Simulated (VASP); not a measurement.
# A VASP study of LiVO2 (PBEsol + U): structure first, properties next, part 2 of 13

Aim: relax LiVO2, then compute properties on the relaxed cell. The start is a cell from a database of measured crystal structures.

VASP 6.6.1, plane waves and PAW; the level of theory is named at each step.

So far, gap on the k-mesh (eV): step 2 (magnetic order: ferromagnetic) 2.04.

## (3) Magnetic order: antiferromagnetic, q = (0, 0, 1/2)

This step: PBEsol, DFT+U (V d 4 eV), spin-polarised from an antiferromagnetic start; plane waves and PAW (Li_sv, V_sv, O) (VASP 6.6.1).

System of this step: LiVO2. Symmetry: R-3m, No. 166, trigonal system. The conventional cell has a = 2.837 Å, b = 2.837 Å, c = 14.773 Å, α = 90.00°, β = 90.00°, γ = 120.00°. Nearest to Li lie 6 O at 2.12 Å. Nearest to V lie 6 O at 1.98 Å. Nearest to O lie 3 V at 1.98 Å and 3 Li at 2.12 Å. Farther neighbours and most contacts between anions are not listed.

Next, a pattern with opposite moments, which needs a doubled cell; q is given in the reciprocal vectors of the primitive cell.

File INCAR:

```
SYSTEM = LiVO2
PREC = Accurate
ENCUT = 650
EDIFF = 1E-06
NELM = 100
ISMEAR = 0
SIGMA = 0.05
LREAL = .FALSE.
ALGO = Normal
GGA = PS
NBANDS = 40
ISPIN = 2
MAGMOM = 0 0 2 -2 0 0 0 0
LDAU = .TRUE.
LDAUTYPE = 2
LDAUL = -1 2 -1
LDAUU = 0 4 0
LDAUJ = 0 0 0
LDAUPRINT = 1
LASPH = .TRUE.
LMAXMIX = 4
LORBIT = 11
LWAVE = .FALSE.
LCHARG = .FALSE.
KPAR = 8
ISIF = 2
```

File POSCAR:

```
LiVO2
1.0
   -2.8373000000      0.0000000000      0.0000000000
    1.4186500000     -2.4571738782      0.0000000000
    2.8373000000      1.6381159188      9.8489333334
Li V O
2 2 4
Direct
    0.0000000000      0.0000000000      0.0000000000
    0.0000000000      0.0000000000      0.5000000000
    0.0000000000      0.5000000000      0.2500000000
    0.0000000000      0.5000000000      0.7500000000
    0.4836000000      0.2418000000      0.3627000000
    0.4836000000      0.2418000000      0.8627000000
    0.5164000000      0.7582000000      0.1373000000
    0.5164000000      0.7582000000      0.6373000000
```

File KPOINTS:

```
Automatic mesh
0
Gamma
9 9 9
0 0 0
```

The projector-augmented-wave data sets are Li_sv, V_sv and O (PBE family, release 64).

On the command line:

```
mpirun -np 8 vasp_std
```

The program printed:

```text
[banner, memory and clock lines left out]
running    8 mpi-ranks, on    1 nodes
 distrk:  each k-point on    1 cores,    8 groups
 distr:  one band on    1 cores,    1 groups

 POSCAR found type information on POSCAR LiV O
 POSCAR found :  3 types and       8 ions
 [... a notice as in an earlier step ...]

 [... a notice as in an earlier step ...]

 LDA part: xc-table for (Slater+PW92), standard interpolation
 POSCAR, INCAR and KPOINTS ok, starting setup
 FFT: planning ... GRIDC
 FFT: planning ... GRID_SOFT
 FFT: planning ... GRID
 WAVECAR not read
 entering main loop
       N       E                     dE             d eps       ncg     rms          rms(c)
DAV:   1     0.789417383973E+03    0.78942E+03   -0.34753E+04 13600   0.183E+03
DAV:   2    -0.196553543943E+01   -0.79138E+03   -0.75256E+03 14408   0.531E+02
DAV:   3    -0.645272592862E+02   -0.62562E+02   -0.61620E+02 18520   0.154E+02
DAV:   4    -0.668481561345E+02   -0.23209E+01   -0.23073E+01 21688   0.248E+01
DAV:   5    -0.669186835548E+02   -0.70527E-01   -0.70508E-01 17992   0.314E+00    0.432E+01
DAV:   6    -0.556110839222E+02    0.11308E+02   -0.71134E+01 16952   0.627E+01    0.162E+01
DAV:   7    -0.557617566914E+02   -0.15067E+00   -0.11340E+01 13984   0.302E+01    0.156E+01
DAV:   8    -0.562744425947E+02   -0.51269E+00   -0.41577E+00 16432   0.670E+00    0.807E+00
DAV:   9    -0.564201486267E+02   -0.14571E+00   -0.67081E-01 16056   0.494E+00    0.225E+00
DAV:  10    -0.564995266318E+02   -0.79378E-01   -0.14501E-01 16344   0.236E+00    0.151E+00
DAV:  11    -0.565294569530E+02   -0.29930E-01   -0.60337E-02 16024   0.119E+00    0.469E-01
DAV:  12    -0.565346778363E+02   -0.52209E-02   -0.71687E-03 16368   0.496E-01    0.302E-01
DAV:  13    -0.565357380934E+02   -0.10603E-02   -0.11705E-03 17040   0.184E-01    0.138E-01
DAV:  14    -0.565359128171E+02   -0.17472E-03   -0.41132E-04 15328   0.123E-01    0.615E-02
DAV:  15    -0.565359464399E+02   -0.33623E-04   -0.11347E-04 16632   0.536E-02    0.253E-02
DAV:  16    -0.565359536639E+02   -0.72240E-05   -0.12063E-05 15864   0.200E-02    0.140E-02
DAV:  17    -0.565359561817E+02   -0.25178E-05   -0.61017E-06 14008   0.128E-02    0.514E-03
DAV:  18    -0.565359563714E+02   -0.18974E-06   -0.55083E-07  8128   0.528E-03
   1 F= -.56535956E+02 E0= -.56535956E+02  d E =-.826655E-33  mag=     0.0000
```

The job ended after 54 s (8 MPI ranks of Intel Xeon 6975P-C (Granite Rapids), shared host; peak memory 4.6 GiB).

OUTCAR, selected parts (step 3):

```text
  LATTYP: Found a trigonal (rhomboedric) cell.
 ALAT       =     9.9842331488
 COS(alpha) =     0.9596214153

The static configuration has the point symmetry D_3d.

 Found     85 irreducible k-points:

   k-points           NKPTS =     85   k-points in BZ     NKDIM =     85   number of bands    NBANDS=     40

   dimension x,y,z NGX =    24 NGY =   24 NGZ =   90
   dimension x,y,z NGXF=    48 NGYF=   48 NGZF=  180

   ENCUT  =  650.0 eV  47.77 Ry    6.91 a.u.   5.90  5.90 21.58*2*pi/ulx,y,z

   NELECT =      56.0000    total number of electrons

atom =   3  type =  2  l = 2

 onsite density matrix

spin component  1

  0.6390  0.0000  0.0000 -0.3233  0.0000
  0.0000  0.5336 -0.0000  0.0000 -0.3233
  0.0000 -0.0000  0.1179  0.0000  0.0000
 -0.3233  0.0000  0.0000  0.5336  0.0000
  0.0000 -0.3233  0.0000  0.0000  0.6390

spin component  2

  0.1162 -0.0000  0.0000  0.0758  0.0000
 -0.0000  0.1586  0.0000  0.0000  0.0758
  0.0000  0.0000  0.0659  0.0000  0.0000
  0.0758  0.0000  0.0000  0.1586  0.0000
  0.0000  0.0758  0.0000  0.0000  0.1162

 occupancies and eigenvectors

  o =  0.0587  v =  0.0000  0.0000  0.0000  0.0000  0.0000 -0.7967  0.0000  0.0000  0.6044  0.0000      0.0000  0.0000  0.0000  0.0000  0.0000  0.0000  0.0000  0.0000  0.0000  0.0000
  o =  0.0587  v =  0.0000  0.0000  0.0000  0.0000  0.0000  0.0000  0.6044  0.0000  0.0000 -0.7967      0.0000  0.0000  0.0000  0.0000  0.0000  0.0000  0.0000  0.0000  0.0000  0.0000
  o =  0.0659  v =  0.0000  0.0000  0.0000  0.0000  0.0000  0.0000  0.0000 -1.0000 -0.0000 -0.0000      0.0000  0.0000  0.0000  0.0000  0.0000  0.0000  0.0000  0.0000  0.0000  0.0000
  o =  0.1179  v =  0.0000  0.0000 -1.0000  0.0000  0.0000  0.0000  0.0000  0.0000  0.0000  0.0000      0.0000  0.0000  0.0000  0.0000  0.0000  0.0000  0.0000  0.0000  0.0000  0.0000
  o =  0.2161  v =  0.0000  0.0000  0.0000  0.0000  0.0000  0.6044  0.0000  0.0000  0.7967  0.0000      0.0000  0.0000  0.0000  0.0000  0.0000  0.0000  0.0000  0.0000  0.0000  0.0000
  o =  0.2161  v =  0.0000  0.0000  0.0000  0.0000  0.0000  0.0000  0.7967  0.0000 -0.0000  0.6044      0.0000  0.0000  0.0000  0.0000  0.0000  0.0000  0.0000  0.0000  0.0000  0.0000
  o =  0.2588  v = -0.6477  0.0000  0.0000 -0.7619  0.0000  0.0000  0.0000  0.0000  0.0000  0.0000      0.0000  0.0000  0.0000  0.0000  0.0000  0.0000  0.0000  0.0000  0.0000  0.0000
  o =  0.2588  v =  0.0000  0.7619  0.0000  0.0000  0.6477  0.0000  0.0000  0.0000  0.0000  0.0000      0.0000  0.0000  0.0000  0.0000  0.0000  0.0000  0.0000  0.0000  0.0000  0.0000
  o =  0.9138  v = -0.7619  0.0000 -0.0000  0.6477 -0.0000  0.0000  0.0000  0.0000  0.0000  0.0000      0.0000  0.0000  0.0000  0.0000  0.0000  0.0000  0.0000  0.0000  0.0000  0.0000
  o =  0.9138  v =  0.0000 -0.6477  0.0000  0.0000  0.7619  0.0000  0.0000  0.0000  0.0000  0.0000      0.0000  0.0000  0.0000  0.0000  0.0000  0.0000  0.0000  0.0000  0.0000  0.0000

atom =   4  type =  2  l = 2

 onsite density matrix

spin component  1

  0.1162 -0.0000  0.0000  0.0758 -0.0000
 -0.0000  0.1586  0.0000  0.0000  0.0758
  0.0000  0.0000  0.0659 -0.0000  0.0000
  0.0758  0.0000 -0.0000  0.1586  0.0000
 -0.0000  0.0758  0.0000  0.0000  0.1162

spin component  2

  0.6390 -0.0000  0.0000 -0.3233 -0.0000
 -0.0000  0.5336 -0.0000  0.0000 -0.3233
  0.0000 -0.0000  0.1179 -0.0000  0.0000
 -0.3233  0.0000 -0.0000  0.5336  0.0000
 -0.0000 -0.3233  0.0000  0.0000  0.6390

 occupancies and eigenvectors

  o =  0.0587  v = -0.7967  0.0000  0.0000  0.6044 -0.0000  0.0000  0.0000  0.0000  0.0000  0.0000      0.0000  0.0000  0.0000  0.0000  0.0000  0.0000  0.0000  0.0000  0.0000  0.0000
  o =  0.0587  v =  0.0000 -0.6044 -0.0000  0.0000  0.7967  0.0000  0.0000  0.0000  0.0000  0.0000      0.0000  0.0000  0.0000  0.0000  0.0000  0.0000  0.0000  0.0000  0.0000  0.0000
  o =  0.0659  v =  0.0000 -0.0000  1.0000  0.0000  0.0000  0.0000  0.0000  0.0000  0.0000  0.0000      0.0000  0.0000  0.0000  0.0000  0.0000  0.0000  0.0000  0.0000  0.0000  0.0000
  o =  0.1179  v =  0.0000  0.0000  0.0000  0.0000  0.0000  0.0000  0.0000 -1.0000  0.0000  0.0000      0.0000  0.0000  0.0000  0.0000  0.0000  0.0000  0.0000  0.0000  0.0000  0.0000
  o =  0.2161  v =  0.6044  0.0000  0.0000  0.7967 -0.0000  0.0000  0.0000  0.0000  0.0000  0.0000      0.0000  0.0000  0.0000  0.0000  0.0000  0.0000  0.0000  0.0000  0.0000  0.0000
  o =  0.2161  v =  0.0000 -0.7967 -0.0000  0.0000 -0.6044  0.0000  0.0000  0.0000  0.0000  0.0000      0.0000  0.0000  0.0000  0.0000  0.0000  0.0000  0.0000  0.0000  0.0000  0.0000
  o =  0.2588  v =  0.0000  0.0000  0.0000  0.0000  0.0000  0.6477  0.0000 -0.0000  0.7619  0.0000      0.0000  0.0000  0.0000  0.0000  0.0000  0.0000  0.0000  0.0000  0.0000  0.0000
  o =  0.2588  v =  0.0000  0.0000  0.0000  0.0000  0.0000  0.0000 -0.7619 -0.0000  0.0000 -0.6477      0.0000  0.0000  0.0000  0.0000  0.0000  0.0000  0.0000  0.0000  0.0000  0.0000
  o =  0.9138  v =  0.0000  0.0000  0.0000  0.0000  0.0000 -0.7619  0.0000 -0.0000  0.6477  0.0000      0.0000  0.0000  0.0000  0.0000  0.0000  0.0000  0.0000  0.0000  0.0000  0.0000
  o =  0.9138  v =  0.0000  0.0000  0.0000  0.0000  0.0000  0.0000 -0.6477  0.0000  0.0000  0.7619      0.0000  0.0000  0.0000  0.0000  0.0000  0.0000  0.0000  0.0000  0.0000  0.0000

 E-fermi :   7.1394

 spin component 1
 k-point     1 :       0.0000    0.0000    0.0000
  band No.  band energies     occupation
    ...
     24       4.5873      1.00000
     25       4.6783      1.00000
     26       4.6783      1.00000
     27       5.2342      1.00000
     28       5.2342      1.00000
     29       8.9227      0.00000
     30      10.0878      0.00000
     31      10.5611      0.00000
     32      10.5611      0.00000
     33      11.2025      0.00000
    ...

 k-point     2 :       0.1111    0.0000    0.0000
  band No.  band energies     occupation
    ...
     24       4.0242      1.00000
     25       4.3195      1.00000
     26       4.4911      1.00000
     27       5.5439      1.00000
     28       5.7454      1.00000
     29       8.9720      0.00000
     30      10.0751      0.00000
     31      10.4993      0.00000
     32      10.8144      0.00000
     33      10.8643      0.00000
    ...

 k-point     3 :       0.2222    0.0000    0.0000
  band No.  band energies     occupation
    ...
     24       3.8445      1.00000
     25       4.1229      1.00000
     26       4.2612      1.00000
     27       5.6318      1.00000
     28       6.2683      1.00000
     29       9.0379      0.00000
     30       9.6993      0.00000
     31      10.6305      0.00000
     32      10.7363      0.00000
     33      11.2085      0.00000
    ...

 k-point     4 :       0.3333    0.0000    0.0000
  band No.  band energies     occupation
    ...
     24       3.5557      1.00000
     25       3.7704      1.00000
     26       3.8368      1.00000
     27       5.6274      1.00000
     28       6.5644      1.00000
     29       9.1145      0.00000
     30       9.2461      0.00000
     31      10.9530      0.00000
     32      11.1433      0.00000
     33      11.2931      0.00000
    ...

  Total        9.8548297      9.8548297      3.4957254      0.0000000      0.0000000      0.0000000
  in kB      229.9478546    229.9478546     81.5675743      0.0000000      0.0000000      0.0000000
  external PRESSURE =     180.4877612 kB  Pullay stress =       0.0000000 kB

  energy-cutoff  :      650.00
  volume of cell :       68.66
      direct lattice vectors                 reciprocal lattice vectors
    -2.837300000  0.000000000  0.000000000    -0.352447750 -0.203485803  0.135378450
     1.418650000 -2.457173878  0.000000000     0.000000000 -0.406971606  0.067689225
     2.837300000  1.638115919  9.848933333     0.000000000  0.000000000  0.101533838

 POSITION                                       TOTAL-FORCE (eV/Angst)
 -----------------------------------------------------------------------------------
      0.00000      0.00000      0.00000         0.000000      0.000000      0.000000
      1.41865      0.81906      4.92447         0.000000      0.000000     -0.000000
      1.41865     -0.81906      2.46223         0.000000     -0.000000      0.000000
      2.83730      0.00000      7.38670         0.000000      0.000000     -0.000000
     -0.00000      0.00000      3.57221        -0.000000      0.000000      1.257454
      1.41865      0.81906      8.49667         0.000000      0.000000      1.257454
      0.00000     -1.63812      1.35226        -0.000000     -0.000000     -1.257454
      1.41865     -0.81906      6.27673         0.000000     -0.000000     -1.257454
 -----------------------------------------------------------------------------------
    total drift:                                0.000000     -0.000000      0.000000

  FREE ENERGIE OF THE ION-ELECTRON SYSTEM (eV)
  ---------------------------------------------------
  free  energy   TOTEN  =       -56.5359563714 eV

  energy  without entropy=      -56.5359563714  energy(sigma->0) =      -56.53595637

 total charge
# of ion       s       p       d       tot
------------------------------------------
    1        2.017   0.057   0.000   2.074
    2        2.017   0.057   0.000   2.074
    3        2.265   6.311   3.044  11.621
    4        2.265   6.311   3.044  11.621
    5        1.546   3.540   0.000   5.086
    6        1.546   3.540   0.000   5.086
    7        1.546   3.540   0.000   5.086
    8        1.546   3.540   0.000   5.086
--------------------------------------------------
tot         14.749  26.897   6.089  47.734

 magnetization (x)
# of ion       s       p       d       tot
------------------------------------------
    1        0.000   0.000   0.000   0.000
    2        0.000   0.000   0.000   0.000
    3        0.016   0.015   1.841   1.873
    4       -0.016  -0.015  -1.841  -1.873
    5       -0.001   0.012   0.000   0.010
    6        0.001  -0.012   0.000  -0.010
    7       -0.001   0.012   0.000   0.010
    8        0.001  -0.012   0.000  -0.010
--------------------------------------------------
tot          0.000   0.000   0.000   0.000

[... 1 part as in an earlier step ...]

[... 6 further parts left out ...]
```

At this level the cell is under a pressure of 18.0 GPa, so at these settings it is away from equilibrium.

Numbers from this step:

```
SCF cycles                     : 18
electrons                      : 56
bands                          : 40
free energy (TOTEN)            : -56.5360 eV
Fermi energy                   : 7.139 eV
pressure                       : 18.05 GPa
valence top at k               : 0.1111, 0.4444, 0.3333
conduction bottom at k         : 0.3333, 0.3333, 0
least direct gap at k          : 0.3333, 0.3333, 0
gap on the k-mesh              : 2.115 eV
least direct gap on the k-mesh : 2.142 eV
```

Spin moment in the PAW sphere by atom:

| atom | spin moment in the PAW sphere (μB) |
| --- | --- |
| Li1 | 0.00 |
| Li2 | 0.00 |
| V3 | 1.87 |
| V4 | -1.87 |
| O5 | 0.01 |
| O6 | -0.01 |
| O7 | 0.01 |
| O8 | -0.01 |

Force by atom:

| atom | x (eV/Å) | y (eV/Å) | z (eV/Å) | size |
| --- | --- | --- | --- | --- |
| Li1 | 0.00 | 0.00 | 0.00 | 0.00 |
| Li2 | 0.00 | 0.00 | 0.00 | 0.00 |
| V3 | 0.00 | 0.00 | 0.00 | 0.00 |
| V4 | 0.00 | 0.00 | 0.00 | 0.00 |
| O5 | 0.00 | 0.00 | 1.26 | 1.26 |
| O6 | 0.00 | 0.00 | 1.26 | 1.26 |
| O7 | 0.00 | 0.00 | -1.26 | 1.26 |
| O8 | 0.00 | 0.00 | -1.26 | 1.26 |

The energy lies -0.3 meV an atom from the first pattern. The run ends antiferromagnetic with a largest moment of 1.87 μB, and the mesh shows a gap of 2.11 eV.

(Continued in part 3 of 13.)

[Lines on the potential files, build, host, timing and source positions are cut from VASP's logs without a mark.]

[Logs are printed without paths, hosts, clocks, repeated set-up lines and the standing remarks that a program may print on its own settings, such as how far it seeks lower states.]

[Hosts, paths, dates, database ids (printed as entryN), source tags and the programs' standing remarks are cut or masked in the printed files.]

[A measured line is paired with the nearest computed mode of its activity, which favours agreement.]

[In band tables of VASP the shares of atoms and orbitals are scaled to a sum of 1 inside the atoms' spheres.]
